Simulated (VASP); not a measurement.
# KSr3 (Fm-3m) in VASP: notebook, part 2 of 2

VASP 6.6.1. The steps go on from the part before.

## (4) Single point, PBEsol

This run uses another cell than the first one, of 56.62 Å³/atom.

INCAR reads:

```
  PREC = Accurate
  ENCUT = 520
  EDIFF = 1E-6
  ISMEAR = 0
  SIGMA = 0.1
  LREAL = False
  LASPH = True
  NELM = 60
  ALGO = Normal
  ISIF = 2
  LWAVE = False
  LCHARG = True
  GGA = PS
  LELF = True
  LVHAR = True
  NBANDS = 28
```

KPOINTS reads:

```
regular mesh
0
Gamma
  5 5 5
```

POSCAR reads:

```
KSr3
1.0
    0.0000000000      4.8378662015      4.8378662015
    4.8378662015      0.0000000000      4.8378662015
    4.8378662015      4.8378662015      0.0000000000
K Sr
1 3
Direct
    0.0000000000      0.0000000000      0.0000000000
    0.5000000000      0.5000000000      0.5000000000
    0.2500000000      0.2500000000      0.2500000000
    0.7500000000      0.7500000000      0.7500000000
```

Potentials or basis: VASP PAW PBE potentials, release 64 (K_sv, Sr_sv).

On the command line:

```bash
$ cat potpaw_PBE.64/K_sv/POTCAR potpaw_PBE.64/Sr_sv/POTCAR > POTCAR
$ mpirun -np 1 vasp_std > vasp.out
```

OUTCAR:

```text
PREC = Accurate
   ENCUT = 520
   EDIFF = 1E-6
   ISMEAR = 0
   LREAL = False
   LASPH = True
   NELM = 60
   ISIF = 2
   GGA = PS

 ion  position               nearest neighbor table
   1  0.000  0.000  0.000-   3 4.19   4 4.19   4 4.19   4 4.19   4 4.19   3 4.19   3 4.19   3 4.19

   2  0.500  0.500  0.500-   3 4.19   4 4.19   3 4.19   3 4.19   3 4.19   4 4.19   4 4.19   4 4.19

   3  0.250  0.250  0.250-   1 4.19   2 4.19   1 4.19   1 4.19   1 4.19   2 4.19   2 4.19   2 4.19
                             4 4.84   4 4.84   4 4.84   4 4.84   4 4.84   4 4.84
   4  0.750  0.750  0.750-   1 4.19   2 4.19   2 4.19   2 4.19   2 4.19   1 4.19   1 4.19   1 4.19
                             3 4.84   3 4.84   3 4.84   3 4.84   3 4.84   3 4.84

  LATTYP: Found a face centered cubic cell.
 ALAT       =     9.6757324030

  Lattice vectors:

 A1 = (   0.0000000000,   4.8378662015,   4.8378662015)
 A2 = (   4.8378662015,   0.0000000000,   4.8378662015)
 A3 = (   4.8378662015,   4.8378662015,   0.0000000000)

Analysis of symmetry for initial positions (statically):
=====================================================================
 Subroutine PRICEL returns:
[... 160 lines left out ...]

 E-fermi :   1.1143     XC(G=0):  -7.1260

 val. band max:        1.0907753796   @ k =   0.2000   0.2000   0.0000
 cond. band min:       1.1498240816   @ k =   0.2000   0.2000   0.0000
 fundamental gap:      0.0590487020
 Fermi energy:         1.1143197421

 k-point     1 :       0.0000    0.0000    0.0000
  band No.  band energies     occupation
      1     -35.6984      2.00000
      2     -35.6957      2.00000
      3     -35.5467      2.00000
      4     -29.9769      2.00000
      5     -17.6925      2.00000
      6     -17.6925      2.00000
[... 299 lines left out ...]
     27       3.0509      0.00000
     28       3.4939      0.00000

------------------------ aborting loop because EDIFF is reached ----------------------------------------

  FORCE on cell =-STRESS in cart. coord.  units (eV):
  Direction    XX          YY          ZZ          XY          YZ          ZX
  --------------------------------------------------------------------------------------
  -------------------------------------------------------------------------------------
  Total       -0.2616676     -0.2616676     -0.2616676     -0.0000000      0.0000000      0.0000000
  in kB       -1.8512666     -1.8512666     -1.8512666     -0.0000000      0.0000000      0.0000000
  external PRESSURE =      -1.8512666 kB  Pullay stress =       0.0000000 kB

 VOLUME and BASIS-vectors are now :
 -----------------------------------------------------------------------------
  energy-cutoff  :      520.00
  volume of cell :      226.46
      direct lattice vectors                 reciprocal lattice vectors
     0.000000000  4.837866201  4.837866201    -0.103351349  0.103351349  0.103351349
     4.837866201  0.000000000  4.837866201     0.103351349 -0.103351349  0.103351349
     4.837866201  4.837866201  0.000000000     0.103351349  0.103351349 -0.103351349

 POSITION                                       TOTAL-FORCE (eV/Angst)
 -----------------------------------------------------------------------------------
      0.00000      0.00000      0.00000        -0.000000      0.000000      0.000000
      4.83787      4.83787      4.83787        -0.000000      0.000000      0.000000
      2.41893      2.41893      2.41893         0.000000      0.000000      0.000000
      7.25680      7.25680      7.25680        -0.000000     -0.000000     -0.000000
 -----------------------------------------------------------------------------------
    total drift:                                0.000000      0.000000     -0.000000

  FREE ENERGIE OF THE ION-ELECTRON SYSTEM (eV)
  ---------------------------------------------------
  free  energy   TOTEN  =        -6.2279579015 eV

  energy  without entropy=       -6.2100682835  energy(sigma->0) =       -6.21901309
```

OSZICAR:

```text
N       E                     dE             d eps       ncg     rms          rms(c)
DAV:   1     0.267088557543E+03    0.26709E+03   -0.17302E+04   560   0.117E+03
DAV:   2     0.163147918000E+02   -0.25077E+03   -0.24720E+03   688   0.293E+02
DAV:   3    -0.496631481607E+01   -0.21281E+02   -0.20929E+02   880   0.637E+01
DAV:   4    -0.616793112200E+01   -0.12016E+01   -0.11986E+01   816   0.139E+01
DAV:   5    -0.623195029791E+01   -0.64019E-01   -0.63985E-01   800   0.267E+00    0.189E+01
DAV:   6    -0.622829879149E+01    0.36515E-02   -0.44255E-02   776   0.140E+00    0.106E+01
DAV:   7    -0.622761103313E+01    0.68776E-03   -0.40795E-02   776   0.149E+00    0.549E-01
DAV:   8    -0.622785552452E+01   -0.24449E-03   -0.38595E-03   800   0.319E-01    0.164E-01
DAV:   9    -0.622792589954E+01   -0.70375E-04   -0.30038E-04   748   0.647E-02    0.533E-02
DAV:  10    -0.622795532792E+01   -0.29428E-04   -0.23118E-05   864   0.266E-02    0.164E-02
DAV:  11    -0.622795816953E+01   -0.28416E-05   -0.23131E-06   552   0.749E-03    0.546E-03
DAV:  12    -0.622795790147E+01    0.26806E-06   -0.42782E-07   384   0.454E-03
   1 F= -.62279579E+01 E0= -.62190131E+01  d E =-.178896E-01
```

It took 46 s on 1 thread of Intel Xeon 6975P-C (Granite Rapids), shared host; peak memory 0.39 GiB.

Results:

| Item | Value |
| --- | --- |
| Free energy | -6.2280 eV |
| Pressure | -0.2 GPa |
| Band gap on the k mesh | zero (an odd number of electrons rules out a gap without spin polarisation) |

Levels at points of the mesh, in eV from the Fermi level:
| k point | band 15 | band 16 | band 17 | band 18 | band 19 | band 20 | band 21 | band 22 | band 23 | band 24 |
| --- | --- | --- | --- | --- | --- | --- | --- | --- | --- | --- |
| (0.00, 0.00, 0.00) | -14.67 | -14.67 | -3.37 | 0.17 | 0.17 | 0.46 | 0.46 | 0.46 | 0.64 | 0.64 |

Caveat: the PAW data sets were made with another functional, which shifts forces and pressure a little.

## (5) Single point, PBEsol

This run uses another cell than the first one, of 55.50 Å³/atom.

INCAR reads:

```
PREC     = Accurate       # precision mode
ENCUT    = 500            # plane-wave cutoff, eV
EDIFF    = 1E-6           # SCF threshold, eV
ISMEAR   = 0              # smearing method
SIGMA    = 0.1            # smearing width, eV
LREAL    = False          # projectors in reciprocal space
LASPH    = True           # aspherical terms in the spheres
NELM     = 120            # most SCF steps
ALGO     = Normal         # electronic algorithm
ISIF     = 2              # what is computed and relaxed
LWAVE    = False          # write WAVECAR
LCHARG   = False          # write CHGCAR
GGA      = PS             # functional
NBANDS   = 28             # bands
GGA_COMPAT= False
```

KPOINTS reads:

```
Automatic mesh
0
Gamma
  5 5 5
```

POSCAR reads:

```
KSr3
1.0
    0.0000000000      4.8060372129      4.8060372129
    4.8060372129      0.0000000000      4.8060372129
    4.8060372129      4.8060372129      0.0000000000
K Sr
1 3
Direct
    0.0000000000      0.0000000000      0.0000000000
    0.5000000000      0.5000000000      0.5000000000
    0.2500000000      0.2500000000      0.2500000000
    0.7500000000      0.7500000000      0.7500000000
```

On the command line:

```bash
$ cat potpaw_PBE.64/K_sv/POTCAR potpaw_PBE.64/Sr_sv/POTCAR > POTCAR
$ mpirun -np 1 vasp_std > vasp.out
```

Wall time 87 s (1 thread of Intel Xeon Platinum 8259CL at 2.50GHz (Skylake/Cascade Lake), shared host); peak memory 0.35 GiB.

The run converged. Its results:

```yaml
Free_energy: -6.2302 eV
Pressure: 0.0 GPa
Band_gap_on_the_k_mesh: zero (an odd number of electrons rules out a gap without spin polarisation)
```

Levels at points of the mesh, in eV from the Fermi level:
```tsv
k point	band 17	band 18	band 19	band 20	band 21	band 22
(0.00, 0.00, 0.00)	-3.39	0.15	0.15	0.47	0.47	0.47
```

Caveat: the PAW data sets were made with another functional, which shifts forces and pressure a little.

## (6) Relaxation of cell and atoms, PBEsol

This run uses another cell than the first one, of 54.10 Å³/atom.

INCAR reads:

```
PREC     = Accurate       # precision mode
ENCUT    = 500            # plane-wave cutoff, eV
EDIFF    = 1E-7           # SCF threshold, eV
ISMEAR   = 0              # smearing method
SIGMA    = 0.1            # smearing width, eV
LREAL    = False          # projectors in reciprocal space
LASPH    = True           # aspherical terms in the spheres
NELM     = 120            # most SCF steps
ALGO     = Normal         # electronic algorithm
ISIF     = 3              # what is computed and relaxed
LWAVE    = False          # write WAVECAR
LCHARG   = False          # write CHGCAR
GGA      = PS             # functional
IBRION   = 2              # ionic algorithm
NSW      = 60             # ionic steps
EDIFFG   = -0.01          # ionic threshold
GGA_COMPAT= False        
NELMIN   = 4
```

KPOINTS is that of step 5.

POSCAR reads:

```
KSr3
1.0
    0.0000000000      4.7650000000      4.7650000000
    4.7650000000      0.0000000000      4.7650000000
    4.7650000000      4.7650000000      0.0000000000
K Sr
1 3
Direct
    0.0000000000      0.0000000000      0.0000000000
    0.5000000000      0.5000000000      0.5000000000
    0.2500000000      0.2500000000      0.2500000000
    0.7500000000      0.7500000000      0.7500000000
```

Potentials or basis: VASP PAW PBE potentials, release 64 (K_sv, Sr_sv).

On the command line:

```bash
$ cat potpaw_PBE.64/K_sv/POTCAR potpaw_PBE.64/Sr_sv/POTCAR > POTCAR
$ mpirun -np 1 vasp_std > vasp.out
```

It took 2.9 min on 1 thread of Intel Xeon Platinum 8259CL at 2.50GHz (Skylake/Cascade Lake), shared host; peak memory 0.37 GiB.

Results (log left out):

```
Free energy                           : -6.2299 eV
Relaxed volume                        : 55.53 Å³/atom
Relaxed cell                          : a = 6.798 Å, b = 6.798 Å, c = 6.798 Å, α = 60.00°, β = 60.00°, γ = 60.00°
Space group after relaxing (to 0.1 Å) : Fm-3m (No. 225)
Energy gained by relaxing             : 1.3 meV/atom
Ionic steps                           : 3
Pressure after relaxing               : 0.0 GPa
Band gap on the k mesh                : zero (an odd number of electrons rules out a gap without spin polarisation)
```

Step by step:
```csv
step,energy change (eV),largest force (eV/Å),pressure (GPa),volume (Å³)
1,0.0000,0.0000,0.29,216.38
2,-0.0040,0.0000,0.13,219.42
3,-0.0051,0.0000,0.00,222.13
```

Final structure:
```cif
data_structure
_symmetry_space_group_name_H-M 'P 1'
_symmetry_Int_Tables_number 1
_cell_length_a 6.7979
_cell_length_b 6.7979
_cell_length_c 6.7979
_cell_angle_alpha 60.000
_cell_angle_beta 60.000
_cell_angle_gamma 60.000
_cell_volume 222.13
loop_
_atom_site_label
_atom_site_type_symbol
_atom_site_fract_x
_atom_site_fract_y
_atom_site_fract_z
_atom_site_occupancy
K1 K 0.00000 0.00000 0.00000 1
Sr1 Sr 0.50000 0.50000 0.50000 1
Sr2 Sr 0.25000 0.25000 0.25000 1
Sr3 Sr 0.75000 0.75000 0.75000 1
```

Levels at points of the mesh, in eV from the Fermi level:
```csv
k point,band 15,band 16,band 17,band 18,band 19,band 20,band 21,band 22,band 23
"(0.00, 0.00, 0.00)",-14.65,-14.65,-3.39,0.15,0.15,0.47,0.47,0.47,0.65
```

Caveat: the PAW data sets were made with another functional, which shifts forces and pressure a little.

## (7) Overview

```csv
task,cell,cutoff (eV),gap on the mesh (eV),pressure (GPa)
single point,"a = 6.751 Å, angles 60.0°, 4 atoms",520,none,0.2
single point,"a = 6.797 Å, angles 60.0°, 4 atoms",520,none,0.0
single point,"a = 6.842 Å, angles 60.0°, 4 atoms",520,none,-0.2
single point,"a = 6.797 Å, angles 60.0°, 4 atoms",500,none,0.0
relaxation of cell and atoms,"relaxed from a = 6.739 Å, angles 60.0°, 4 atoms",500,none,0.0
```

Alike in all rows: level PBEsol; potentials or basis VASP PAW PBE potentials, release 64 (K_sv, Sr_sv); no spin polarisation; k mesh 5 × 5 × 5; smearing gaussian 0.1 eV.

Caveats: the PAW data sets were made with another functional, which shifts forces and pressure a little.

Absolute energies hang on the potentials; compare differences alone.
